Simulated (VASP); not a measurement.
A hop in Au (fcc): Ag into a Au vacancy, in a supercell of 31 atoms. Nudged elastic band with 3 images between relaxed ends, without a climbing image, so the barrier is a lower bound. Method: PBE GGA, VASP's PBE PAW potentials (set 64) (plane waves; VASP). Settings: PREC = Normal, LREAL = Auto, ISYM = 0, 400 eV cut-off, 2×2×2 Monkhorst-Pack mesh, first-order Methfessel-Paxton smearing of 0.10 eV, potentials Au Ag.

First end (POSCAR):

```
AgAu30
1.0
     8.310599    0.000000    0.000000
     0.000000    8.310599    0.000000
     0.000000    0.000000    8.310599
Au Ag
30 1
Direct
     0.499183    0.000200    0.000295
     0.747069    0.250592    0.000463
     0.747309    0.999623    0.250521
     0.000306    0.999511    0.001728
     0.252309    0.250320    0.001577
     0.499986    0.499648    0.000574
     0.747957    0.748951    0.999514
     0.251772    0.000072    0.251671
     0.746822    0.500217    0.253566
     0.499944    0.000248    0.500158
     0.747970    0.252194    0.501000
     0.748498    0.999805    0.749771
     0.999468    0.499326    0.000849
     0.251368    0.748704    0.000529
     0.998734    0.251597    0.251397
     0.253360    0.499118    0.253370
     0.499821    0.746869    0.253282
     0.998904    0.998834    0.499480
     0.251271    0.251839    0.500151
     0.745982    0.746255    0.500253
     0.250493    0.999787    0.748823
     0.499208    0.253276    0.746681
     0.746164    0.499584    0.746142
     0.999925    0.747978    0.251363
     0.000040    0.499144    0.500206
     0.253743    0.745473    0.499429
     0.999929    0.250633    0.750920
     0.253269    0.498897    0.746777
     0.499027    0.745376    0.745666
     0.000359    0.747301    0.748450
     0.500539    0.254176    0.255419
```

Last end:

```
AgAu30
1.0
     8.310599    0.000000    0.000000
     0.000000    8.310599    0.000000
     0.000000    0.000000    8.310599
Au Ag
30 1
Direct
     0.499323    0.002958    0.003347
     0.744964    0.249826    0.004517
     0.745096    1.003816    0.250167
    -0.000075    1.000825    0.002456
     0.254090    0.249802    0.004952
     0.499890    0.496424    0.003445
     0.748243    0.749378    1.000759
     0.253869    0.003487    0.250618
     0.746374    0.496882    0.250562
     0.499781    0.003781    0.496674
     0.747398    0.249888    0.497681
     0.748502    1.000508    0.750227
     0.999724    0.498080    0.001405
     0.251411    0.749063    0.001155
     0.999465    0.249845    0.250534
     0.253419    0.496242    0.250640
     0.499902    0.749483    0.250795
     0.999205    0.999867    0.498389
     0.251843    0.249800    0.497783
     0.747889    0.749508    0.499366
     0.250691    1.000572    0.749711
     0.499425    0.249840    0.750051
     0.748172    0.498621    0.750095
     0.999739    0.749484    0.250481
    -0.000207    0.497713    0.498495
     0.251768    0.749220    0.498974
     0.999720    0.249344    0.751440
     0.251516    0.498399    0.750544
     0.499660    0.749112    0.749049
     0.000121    0.748764    0.749499
     0.499818    0.495016    0.496216
```

### Question
Predict the energy profile and the barrier.

### Answer

| image | path length (Å) | E − E(first end) (eV) |
|---|---|---|
| 0 | 0.00 | 0.000 |
| 1 | 0.76 | 0.206 |
| 2 | 1.52 | 0.389 |
| 3 | 2.28 | 0.202 |
| 4 | 3.04 | -0.001 |
The highest image is number 2 (counting the first end as 0), 1.52 Å along the path. The barrier is 0.39 eV forward and 0.39 eV back; the ends differ by 0.00 eV.

The cell is a supercell with a defect, built from Au (fcc): Ag into a Au vacancy. The run is not spin-polarised, so no state with unpaired spins was tried.
